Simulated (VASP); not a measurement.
Calculation: PBE GGA, VASP's PBE PAW potentials (set 64) (plane waves; VASP).

Input for VASP

**INCAR**
```
SYSTEM = Al37N36
PREC = Normal; ENCUT = 400; LREAL = Auto
LASPH = .True.; ISYM = 0; NELECT = 292.0
EDIFF = 1E-5; NELM = 100; NELMIN = 4
ALGO = Fast
ISMEAR = 0; SIGMA = 0.05
GGA = PE
IBRION = 2; NSW = 60; ISIF = 2
EDIFFG = -0.03
LWAVE = .True.; LCHARG = .False.
```

**KPOINTS**
```
Regular mesh
0
G
1 1 1
```

**POSCAR**
```
Al37N36
1.0
  4.6932676572  -8.1289780182   0.0000000000
  4.6932676572   8.1289780182   0.0000000000
  0.0000000000   0.0000000000  10.0192026154
Al N
37 36
Cart
  1.5644209880  -0.9032188766   2.5048006538
  1.5644209880   0.9032188766   0.0000000000
  1.5982923007  -0.8943176457   7.4938926538
  1.5423954829   0.9239071256   5.0018163873
  3.1288419760   1.8064377532   2.5048006538
  3.1288466692   3.6128836353   0.0000000000
  3.1433676394   1.7669553069   7.4996436761
  3.1288466692   3.6128836353   5.0096013077
  4.6932676572   4.5161025119   2.5048006538
  4.6932676572   6.3225402650   0.0000000000
  4.6932676572   4.5161025119   7.5144019615
  4.6932676572   6.3225402650   5.0096013077
  3.1288466692  -3.6128836353   2.5048006538
  3.1288419760  -1.8064377532   0.0000000000
  3.1288466692  -3.6128836353   7.5144019615
  3.1192489369  -1.8513910016   4.9854249718
  4.6932676572  -0.9032270056   2.5048006538
  4.6932676572   0.9032270056   0.0000000000
  4.6444248207  -0.8922447563   7.5508017247
  4.6690363163   0.9401244368   5.0022071362
  6.2576933384   1.8064377532   2.5048006538
  6.2576886452   3.6128836353   0.0000000000
  6.2576933384   1.8064377532   7.5144019615
  6.2576886452   3.6128836353   5.0096013077
  4.6932676572  -6.3225402650   2.5048006538
  4.6932676572  -4.5161025119   0.0000000000
  4.6932676572  -6.3225402650   7.5144019615
  4.6932676572  -4.5161025119   5.0096013077
  6.2576886452  -3.6128836353   2.5048006538
  6.2576933384  -1.8064377532   0.0000000000
  6.2576886452  -3.6128836353   7.5144019615
  6.2576933384  -1.8064377532   5.0096013077
  7.8221143264  -0.9032188766   2.5048006538
  7.8221143264   0.9032188766   0.0000000000
  7.8221143264  -0.9032188766   7.5144019615
  7.8221143264   0.9032188766   5.0096013077
  3.1504169274   0.0079907854   6.0037867448
  1.5469338727  -0.8990893557   4.3923382730
  1.5644209880   0.9032188766   1.9136676995
  1.5644209880  -0.9032188766   9.4280696611
  1.5318027778   0.8578916952   6.9023889890
  3.1335446301   1.8007312106   4.3717989076
  3.1288466692   3.6128836353   1.9136676995
  3.1288419760   1.8064377532   9.4280696611
  3.1288466692   3.6128836353   6.9232690072
  4.6932676572   4.5161025119   4.4184683534
  4.6932676572   6.3225402650   1.9136676995
  4.6932676572   4.5161025119   9.4280696611
  4.6932676572   6.3225402650   6.9232690072
  3.1288466692  -3.6128836353   4.4184683534
  3.1288419760  -1.8064377532   1.9136676995
  3.1288466692  -3.6128836353   9.4280696611
  3.0988895418  -1.8466436784   6.9306130828
  4.6744007212  -0.8759461553   4.3896631459
  4.6932676572   0.9032270056   1.9136676995
  4.6932676572  -0.9032270056   9.4280696611
  4.7170062050   0.9009021178   6.9434577005
  6.2576933384   1.8064377532   4.4184683534
  6.2576886452   3.6128836353   1.9136676995
  6.2576933384   1.8064377532   9.4280696611
  6.2576886452   3.6128836353   6.9232690072
  4.6932676572  -6.3225402650   4.4184683534
  4.6932676572  -4.5161025119   1.9136676995
  4.6932676572  -6.3225402650   9.4280696611
  4.6932676572  -4.5161025119   6.9232690072
  6.2576886452  -3.6128836353   4.4184683534
  6.2576933384  -1.8064377532   1.9136676995
  6.2576886452  -3.6128836353   9.4280696611
  6.2576933384  -1.8064377532   6.9232690072
  7.8221143264  -0.9032188766   4.4184683534
  7.8221143264   0.9032188766   1.9136676995
  7.8221143264  -0.9032188766   9.4280696611
  7.8221143264   0.9032188766   6.9232690072
```

POTCAR, in this order: Al N (PBE.64 set). Program: vasp_gam.

What VASP printed:

### OUTCAR
```
 ion  position               nearest neighbor table
   1  0.222  0.111  0.250-  38 1.89  39 1.90  51 1.90  47 1.90  16 3.08   2 3.09  14 3.09  10 3.09
                            12 3.09   4 3.09   5 3.13   9 3.13  25 3.13  33 3.13  17 3.13  13 3.13
   2  0.111  0.222  0.000-  40 1.90  44 1.90  64 1.90  39 1.91   1 3.09   5 3.09  25 3.09  27 3.09
                             7 3.10   3 3.10  14 3.13  26 3.13  10 3.13  34 3.13  18 3.13   6 3.13
   3  0.225  0.115  0.748-  41 1.85  53 1.86  49 1.93  40 1.93  37 2.33  19 3.05   7 3.08   4 3.09
                            16 3.09  14 3.09  12 3.09   2 3.10  15 3.12  10 3.12  27 3.14  11 3.15
   4  0.107  0.221  0.499-  62 1.87  41 1.90  38 1.92  42 1.92  37 2.10  25 3.06  27 3.08   7 3.08
                             3 3.09   5 3.09   1 3.09  28 3.10  36 3.11   8 3.12  20 3.13  12 3.14
   5  0.222  0.444  0.250-  42 1.87  39 1.90  55 1.90  43 1.90  20 3.06   4 3.09   2 3.09  18 3.09
                             6 3.09   8 3.09   1 3.13  29 3.13  25 3.13   9 3.13  17 3.13  21 3.13
   6  0.111  0.556  0.000-  48 1.90  68 1.90  44 1.90  43 1.91   9 3.09  11 3.09  29 3.09  31 3.09
                             5 3.09   7 3.12  10 3.13  18 3.13  30 3.13  22 3.13  26 3.13   2 3.13
   7  0.226  0.444  0.749-  57 1.88  44 1.93  45 1.93  41 1.94  37 2.31  20 3.04  19 3.05   3 3.08
                            18 3.08   4 3.08   2 3.10   8 3.10  23 3.11   6 3.12  27 3.14  11 3.16
   8  0.111  0.556  0.500-  46 1.90  66 1.90  45 1.91  42 1.92  20 3.08  11 3.09   9 3.09  29 3.09
                            31 3.09   5 3.09   7 3.10   4 3.12  12 3.13  32 3.13  24 3.13  28 3.13
   9  0.222  0.778  0.250-  47 1.90  43 1.90  59 1.90  46 1.91  10 3.09  12 3.09   6 3.09   8 3.09
                            22 3.09  24 3.09   1 3.13  33 3.13  29 3.13  13 3.13   5 3.13  21 3.13
  10  0.111  0.889  0.000-  48 1.90  40 1.90  72 1.90  47 1.91   9 3.09  11 3.09  33 3.09  35 3.09
                             1 3.09   3 3.12   6 3.13  22 3.13  34 3.13   2 3.13  30 3.13  14 3.13
  11  0.222  0.778  0.750-  49 1.90  45 1.90  61 1.90  48 1.91  10 3.09  12 3.09   6 3.09   8 3.09
                            22 3.09  24 3.09  35 3.13  31 3.13  15 3.13  23 3.13   3 3.15   7 3.16
  12  0.111  0.889  0.500-  38 1.90  46 1.90  70 1.90  49 1.91   9 3.09  11 3.09  33 3.09  35 3.09
                             1 3.09   3 3.09  16 3.12   8 3.13  24 3.13  36 3.13  32 3.13   4 3.14
...
```

**OSZICAR**
```
...
RMM:   5    -0.516877269753E+03   -0.26406E-03   -0.33470E-03   400   0.111E-01    0.641E-02
RMM:   6    -0.516877308130E+03   -0.38377E-04   -0.52586E-04   376   0.467E-02    0.242E-02
RMM:   7    -0.516877316643E+03   -0.85133E-05   -0.10713E-04   334   0.204E-02    0.156E-02
RMM:   8    -0.516877319821E+03   -0.31782E-05   -0.27690E-05   234   0.101E-02
  12 F= -.51687732E+03 E0= -.51687732E+03  d E =-.804688E-01
       N       E                     dE             d eps       ncg     rms          rms(c)
DAV:   1    -0.516878230300E+03   -0.91366E-03   -0.19098E+00   404   0.337E+00    0.198E-01
RMM:   2    -0.516880149636E+03   -0.19193E-02   -0.29479E-02   367   0.359E-01    0.101E-01
RMM:   3    -0.516880103155E+03    0.46480E-04   -0.35076E-03   370   0.125E-01    0.600E-02
RMM:   4    -0.516880051405E+03    0.51751E-04   -0.83207E-04   369   0.586E-02    0.199E-02
RMM:   5    -0.516880064239E+03   -0.12834E-04   -0.14925E-04   359   0.233E-02    0.127E-02
RMM:   6    -0.516880065946E+03   -0.17069E-05   -0.21029E-05   235   0.942E-03
  13 F= -.51688007E+03 E0= -.51688007E+03  d E =-.832149E-01
       N       E                     dE             d eps       ncg     rms          rms(c)
DAV:   1    -0.516899845792E+03   -0.19782E-01   -0.23225E+01   366   0.117E+01    0.693E-01
RMM:   2    -0.516926196375E+03   -0.26351E-01   -0.36739E-01   366   0.126E+00    0.356E-01
RMM:   3    -0.516926380775E+03   -0.18440E-03   -0.44685E-02   369   0.437E-01    0.232E-01
RMM:   4    -0.516925325590E+03    0.10552E-02   -0.10866E-02   369   0.212E-01    0.668E-02
RMM:   5    -0.516925470904E+03   -0.14531E-03   -0.18125E-03   399   0.830E-02    0.451E-02
RMM:   6    -0.516925492743E+03   -0.21839E-04   -0.29320E-04   374   0.358E-02    0.176E-02
RMM:   7    -0.516925495137E+03   -0.23942E-05   -0.58366E-05   282   0.157E-02
  14 F= -.51692550E+03 E0= -.51692550E+03  d E =-.454292E-01
       N       E                     dE             d eps       ncg     rms          rms(c)
DAV:   1    -0.516925891072E+03   -0.39833E-03   -0.80806E-01   420   0.220E+00    0.124E-01
RMM:   2    -0.516926754429E+03   -0.86336E-03   -0.12422E-02   366   0.232E-01    0.656E-02
RMM:   3    -0.516926757471E+03   -0.30425E-05   -0.15468E-03   369   0.812E-02    0.410E-02
RMM:   4    -0.516926725658E+03    0.31813E-04   -0.37938E-04   368   0.396E-02    0.113E-02
RMM:   5    -0.516926731166E+03   -0.55080E-05   -0.62003E-05   295   0.155E-02
  15 F= -.51692673E+03 E0= -.51692673E+03  d E =-.466652E-01
       N       E                     dE             d eps       ncg     rms          rms(c)
DAV:   1    -0.516936314258E+03   -0.95886E-02   -0.91756E+00   366   0.743E+00    0.438E-01
RMM:   2    -0.516946272905E+03   -0.99586E-02   -0.14603E-01   367   0.807E-01    0.228E-01
RMM:   3    -0.516946360985E+03   -0.88080E-04   -0.18930E-02   371   0.286E-01    0.142E-01
RMM:   4    -0.516946081314E+03    0.27967E-03   -0.44030E-03   369   0.137E-01    0.437E-02
RMM:   5    -0.516946152276E+03   -0.70963E-04   -0.76795E-04   395   0.543E-02    0.294E-02
RMM:   6    -0.516946163415E+03   -0.11139E-04   -0.12431E-04   360   0.230E-02    0.113E-02
RMM:   7    -0.516946165471E+03   -0.20551E-05   -0.25831E-05   239   0.101E-02
  16 F= -.51694617E+03 E0= -.51694617E+03  d E =-.194343E-01
       N       E                     dE             d eps       ncg     rms          rms(c)
DAV:   1    -0.516946165923E+03   -0.25077E-05   -0.11871E-04   350   0.270E-02    0.359E-03
RMM:   2    -0.516946166092E+03   -0.16916E-06   -0.24513E-06   217   0.356E-03    0.282E-03
RMM:   3    -0.516946166092E+03    0.57662E-09   -0.20562E-07    96   0.143E-03    0.188E-03
RMM:   4    -0.516946166100E+03   -0.80727E-08   -0.15624E-07    97   0.150E-03
  17 F= -.51694617E+03 E0= -.51694617E+03  d E =-.194349E-01
       N       E                     dE             d eps       ncg     rms          rms(c)
DAV:   1    -0.516949925587E+03   -0.37595E-02   -0.35652E+00   380   0.482E+00    0.285E-01
RMM:   2    -0.516953321371E+03   -0.33958E-02   -0.55988E-02   366   0.529E-01    0.150E-01
RMM:   3    -0.516953067900E+03    0.25347E-03   -0.65630E-03   368   0.184E-01    0.908E-02
RMM:   4    -0.516952917142E+03    0.15076E-03   -0.18554E-03   369   0.896E-02    0.282E-02
RMM:   5    -0.516952940713E+03   -0.23571E-04   -0.26708E-04   392   0.346E-02    0.208E-02
RMM:   6    -0.516952944215E+03   -0.35020E-05   -0.42887E-05   271   0.148E-02
  18 F= -.51695294E+03 E0= -.51695294E+03  d E =-.677812E-02
       N       E                     dE             d eps       ncg     rms          rms(c)
DAV:   1    -0.516952946657E+03   -0.59438E-05   -0.21159E-03   412   0.118E-01    0.828E-03
RMM:   2    -0.516952948554E+03   -0.18975E-05   -0.33264E-05   259   0.132E-02    0.526E-03
RMM:   3    -0.516952948236E+03    0.31797E-06   -0.31839E-06   218   0.430E-03    0.342E-03
RMM:   4    -0.516952948068E+03    0.16793E-06   -0.12426E-06   198   0.231E-03
  19 F= -.51695295E+03 E0= -.51695295E+03  d E =-.678197E-02
       N       E                     dE             d eps       ncg     rms          rms(c)
DAV:   1    -0.516954548880E+03   -0.16006E-02   -0.10564E+00   380   0.263E+00    0.171E-01
RMM:   2    -0.516955724003E+03   -0.11751E-02   -0.18007E-02   366   0.304E-01    0.895E-02
RMM:   3    -0.516955681225E+03    0.42778E-04   -0.21849E-03   370   0.105E-01    0.568E-02
RMM:   4    -0.516955619378E+03    0.61847E-04   -0.63145E-04   369   0.529E-02    0.170E-02
RMM:   5    -0.516955626961E+03   -0.75828E-05   -0.94805E-05   339   0.206E-02
  20 F= -.51695563E+03 E0= -.51695563E+03  d E =-.267889E-02
       N       E                     dE             d eps       ncg     rms          rms(c)
DAV:   1    -0.516955629263E+03   -0.98844E-05   -0.73851E-04   388   0.705E-02    0.741E-03
RMM:   2    -0.516955630768E+03   -0.15049E-05   -0.20315E-05   235   0.111E-02    0.553E-03
RMM:   3    -0.516955630691E+03    0.77001E-07   -0.28756E-06   215   0.418E-03    0.377E-03
RMM:   4    -0.516955630675E+03    0.16149E-07   -0.82102E-07   164   0.222E-03
  21 F= -.51695563E+03 E0= -.51695563E+03  d E =-.268261E-02
       N       E                     dE             d eps       ncg     rms          rms(c)
DAV:   1    -0.516956378982E+03   -0.74829E-03   -0.44934E-01   366   0.171E+00    0.112E-01
RMM:   2    -0.516956879225E+03   -0.50024E-03   -0.78129E-03   366   0.201E-01    0.594E-02
RMM:   3    -0.516956857231E+03    0.21994E-04   -0.88223E-04   369   0.694E-02    0.380E-02
RMM:   4    -0.516956833067E+03    0.24164E-04   -0.25831E-04   368   0.344E-02    0.118E-02
RMM:   5    -0.516956835979E+03   -0.29124E-05   -0.35546E-05   257   0.133E-02
  22 F= -.51695684E+03 E0= -.51695684E+03  d E =-.120530E-02
       N       E                     dE             d eps       ncg     rms          rms(c)
DAV:   1    -0.516956838021E+03   -0.49540E-05   -0.62547E-04   380   0.644E-02    0.541E-03
RMM:   2    -0.516956839096E+03   -0.10753E-05   -0.15362E-05   219   0.945E-03    0.384E-03
RMM:   3    -0.516956839061E+03    0.34835E-07   -0.18944E-06   203   0.338E-03    0.262E-03
RMM:   4    -0.516956839050E+03    0.11572E-07   -0.46434E-07   130   0.186E-03
  23 F= -.51695684E+03 E0= -.51695684E+03  d E =-.120838E-02
       N       E                     dE             d eps       ncg     rms          rms(c)
DAV:   1    -0.516957288956E+03   -0.44989E-03   -0.15970E-01   366   0.102E+00    0.702E-02
RMM:   2    -0.516957445230E+03   -0.15627E-03   -0.27141E-03   366   0.118E-01    0.348E-02
RMM:   3    -0.516957435522E+03    0.97081E-05   -0.33495E-04   369   0.420E-02    0.211E-02
RMM:   4    -0.516957430284E+03    0.52377E-05   -0.93547E-05   351   0.200E-02
  24 F= -.51695743E+03 E0= -.51695743E+03  d E =-.591235E-03
```

OUTCAR:
```
------------------------ aborting loop because EDIFF is reached ----------------------------------------
  FORCE on cell =-STRESS in cart. coord.  units (eV):
  Direction    XX          YY          ZZ          XY          YZ          ZX
  --------------------------------------------------------------------------------------
  Total       28.7610395     29.0504541     38.1095369      0.0533047      0.0232819     -0.0221650
  in kB       60.2754879     60.8820238     79.8674515      0.1117124      0.0487926     -0.0464519
  external PRESSURE =      67.0083211 kB  Pullay stress =       0.0000000 kB
  volume of cell :      764.49
      direct lattice vectors                 reciprocal lattice vectors
     4.693267657 -8.128978018  0.000000000     0.106535582 -0.061508347  0.000000000
     4.693267657  8.128978018  0.000000000     0.106535582  0.061508347  0.000000000
     0.000000000  0.000000000 10.019202615     0.000000000  0.000000000  0.099808342
  FREE ENERGIE OF THE ION-ELECTRON SYSTEM (eV)
  ---------------------------------------------------
  free  energy   TOTEN  =      -516.9574302843 eV

  energy  without entropy=     -516.9574302843  energy(sigma->0) =     -516.95743028

 reached required accuracy - stopping structural energy minimisation
```
(Selected blocks of OUTCAR.)

### CONTCAR
```
Al37N36
   1.00000000000000
     4.6932676571999998   -8.1289780181999998    0.0000000000000000
     4.6932676571999998    8.1289780181999998    0.0000000000000000
     0.0000000000000000    0.0000000000000000   10.0192026153999993
  Al              N
    37    36
Direct
     0.2191996162682097    0.1049812340948297    0.2373571308566886
     0.1066558958861177    0.2198290766127046    0.0025243665683279
     0.2105229538143286    0.0875748641916753    0.7722573127231239
     0.1206206968042612    0.2268608581819687    0.4726365309506093
     0.2191935923208271    0.4473047551617829    0.2372751517630792
     0.1072664401412733    0.5590402953322741    0.0028393526789104
     0.2104819226910482    0.4558810069774935    0.7723126598271918
     0.1100190906350243    0.5563303739703230    0.4961380397316847
     0.2218562527849433    0.7774539927463406    0.2503406684202474
     0.1072791043038839    0.8812721828617789    0.0028561229906441
     0.2223095007484621    0.7776432165470412    0.7478308936261771
     0.1100370467119344    0.8867821887572833    0.4961543794024291
     0.5572418727759193    0.1091462685938326    0.2492195157775639
     0.4466092870196255    0.2198742556177377    0.0025924443958257
     0.5555700306868149    0.1108086376155761    0.7485325745765640
     0.4397030443056795    0.2264756512813374    0.4732462729478850
     0.5613271675538167    0.4472024857144131    0.2375843895651608
     0.4465710868156341    0.5596992013287320    0.0026078380721633
     0.5786688873869245    0.4558150389545514    0.7720291201894812
     0.4395989113416277    0.5460918588599367    0.4731121374447920
     0.5572348257138234    0.7811637420207642    0.2492412946773240
     0.4441868516862619    0.8885840799974999    0.9986380663630926
     0.5555088738079266    0.7776534331022523    0.7485723287531247
     0.4436899138284912    0.8883341811297283    0.4986799089474400
     0.8852554147683714    0.1091708142846968    0.2492109889874042
     0.7777296891040538    0.2221394748569496    0.9986858457218496
     0.8887168285801993    0.1108351429060712    0.7486458548456215
     0.7780939899602286    0.2226757303837903    0.4986767390210065
     0.8888674311664383    0.4444882145952461    0.2503581454290096
     0.7849339443674117    0.5589795326285198    0.0028518199217834
     0.8886835240106532    0.4439828888639005    0.7478838155665405
     0.7795584872784325    0.5563179083727930    0.4961867573057442
     0.8888379129499845    0.7774767987133089    0.2503710197502597
     0.7777113573190747    0.8886126240240200    0.9987054594982556
     0.8886773726769580    0.7776772025022246    0.7478796025224310
     0.7780636276016543    0.8884339389059074    0.4986981892685279
     0.3329407567707277    0.3330196582884488    0.6386045690515076
     0.2145743161566789    0.0955405658905138    0.4232231665087461
     0.1080709313711320    0.2205684753794646    0.1916254056800378
     0.2200279379177538    0.1065525208860325    0.9556052056003278
     0.1201352929978061    0.2265776332126812    0.7098148581584802
     0.2144906327300620    0.4520987564807968    0.4231211039625917
     0.1075793474255978    0.5587513528582549    0.1887555268908898
     0.2200056362749986    0.4464516192727221    0.9556694032481685
     0.1095416991947095    0.5567720523213515    0.6889600993935389
     0.2222680514803835    0.7776734838539427    0.4406087116044427
     0.1075556657263155    0.8819063066110862    0.1887986506270000
     0.2224655310165413    0.7777428537473926    0.9383314718343727
     0.1095302785635099    0.8857480863077124    0.6889756558561209
     0.5549366213233915    0.1114466639270862    0.4411520193785197
     0.4458908250617885    0.2205974355078833    0.1915887860706546
     0.5560432735594766    0.1103170504586728    0.9397082409301927
     0.4398222377523567    0.2264815372626290    0.7088383006552601
     0.5706157173677452    0.4517993398280902    0.4235101472771677
     0.4459000414907114    0.5583736796387166    0.1916049977249795
     0.5597342529811464    0.4463505275021013    0.9554072399135779
     0.4397619221207931    0.5462517516665462    0.7091377690401927
     0.5548767108695734    0.7763782707085588    0.4411695764075790
     0.4432302075075466    0.8881445142955398    0.1895384602850037
     0.5560445403641817    0.7787439446775445    0.9397427476511483
     0.4441856948121554    0.8885697422992721    0.6899043699984536
     0.8901958957094107    0.1116061847115602    0.4411852822334832
     0.7782346651489034    0.2231474072907396    0.1895687467770323
     0.8875578798336226    0.1102870943993212    0.9398338384581300
     0.7777933984010214    0.2221512138540584    0.6899094208365607
     0.8886746672667926    0.4441208150463161    0.4406008148498594
     0.7843345581365707    0.5587375762328204    0.1888429646587509
     0.8885507891383936    0.4438557876938000    0.9383757000284583
     0.7806513945027544    0.5568329937781492    0.6889915383651505
     0.8886784790921503    0.7776400106737995    0.4406247873479853
     0.7781944786928348    0.8881870617801731    0.1895842439761531
     0.8885437601424052    0.7777281152385546    0.9383697999055135
     0.7777644652817309    0.8886197657283662    0.6899196397260908
```

**OUTCAR**
```
 val. band max:       10.3084725727   @ k =   0.0000   0.0000   0.0000

 cond. band min:      11.1964473007   @ k =   0.0000   0.0000   0.0000


 Fermi energy:        10.5597381069

 k-point     1 :       0.0000    0.0000    0.0000
  band No.  band energies     occupation
      1      -9.0669      2.00000
      2      -8.3317      2.00000
      3      -8.0401      2.00000
      4      -7.9171      2.00000
      5      -7.8827      2.00000
      6      -7.8816      2.00000
      7      -7.6964      2.00000
      8      -7.6829      2.00000
      9      -7.6821      2.00000
     10      -7.3504      2.00000
     11      -7.2741      2.00000
     12      -7.2719      2.00000
     13      -7.1375      2.00000
     14      -7.1368      2.00000
     15      -7.0933      2.00000
     16      -7.0765      2.00000
     17      -7.0755      2.00000
     18      -7.0316      2.00000
     19      -6.9837      2.00000
     20      -6.9678      2.00000
     21      -6.9666      2.00000
     22      -6.7819      2.00000
     23      -6.6616      2.00000
     24      -6.6603      2.00000
     25      -6.5288      2.00000
     26      -6.5287      2.00000
     27      -6.3996      2.00000
     28      -6.3992      2.00000
     29      -6.3283      2.00000
     30      -6.3236      2.00000
     31      -6.3235      2.00000
     32      -6.2953      2.00000
     33      -6.2950      2.00000
     34      -6.2513      2.00000
     35      -6.2475      2.00000
     36      -6.2469      2.00000
     37       0.0430      2.00000
     38       0.6078      2.00000
     39       0.9228      2.00000
     40       0.9244      2.00000
     41       1.1005      2.00000
     42       1.2440      2.00000
     43       1.2460      2.00000
     44       1.3202      2.00000
     45       1.3223      2.00000
     46       1.3571      2.00000
     47       1.3799      2.00000
     48       1.3801      2.00000
     49       1.3922      2.00000
     50       1.4197      2.00000
     51       1.4200      2.00000
...
```

At this cut-off the stress carries a Pulay error, which pulls relaxed volumes low. The cell is charged, with a uniform compensating background. The supercell is sampled at Γ alone, which is coarse: total energies, pressure and levels can be off, energies of defects by several tenths of an eV.

The cell is a supercell with a defect, built from AlN (wurtzite): Al_i, charge -1. The run is not spin-polarised, so no state with unpaired spins was tried. The "val. band max" in the log is only the highest filled level, not the valence-band edge of AlN: the valence bands end near 6.25 eV, and two more filled levels lie above them, at 8.97 and 10.31 eV. The upper one may be a conduction-band state of the host, so the added electron need not be bound to the defect, and the spacing to the next level is not the gap of AlN.
